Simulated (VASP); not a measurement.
The cell holds one ZnS (wurtzite) (1 0 -1 0) slab, with vacuum along c, ions free to move until forces fall under 0.03 eV/Å, no reconstruction beyond this cell, dipole correction on. Ionisation potential and electron affinity count from the cell's own band edges, surface states included.

Input:

```
ZnS
1.0
    6.30427     0.00000     0.00000
    0.00000     3.84860     0.00000
    0.00000     0.00000    25.11127
Zn S
6 6
Direct
  0.04320   0.00000   0.63449
  0.48101   0.50000   0.61515
  0.98995   0.50000   0.51965
  0.48995   0.00000   0.48035
  0.98101   0.00000   0.38485
  0.54320   0.50000   0.36551
  0.38021   0.00000   0.66066
  0.86531   0.50000   0.61002
  0.36532   0.50000   0.52366
  0.86532   0.00000   0.47634
  0.36531   0.00000   0.38998
  0.88021   0.50000   0.33934
```

All values below come from PBE GGA, VASP's PBE PAW potentials (set 64) (plane waves; VASP). Numerical set-up: 400 eV cut-off, 3×5×1 Γ-centred mesh, Gaussian smearing of 0.050 eV, potentials Zn S.

Slab and bulk use different k-meshes, so the surface energy is good to a few per cent at best.

### Question
Predict its surface energy, ionisation potential, electron affinity, band gap (on the k-mesh).

### Answer

```
Item                          Value
------------------------  ---------
surface energy            0.38 J/m²
ionisation potential        5.98 eV
electron affinity           3.75 eV
band gap (on the k-mesh)    2.23 eV
```

The cell is a thin slab with vacuum, built from ZnS (wurtzite, the high-temperature form): (100) face.
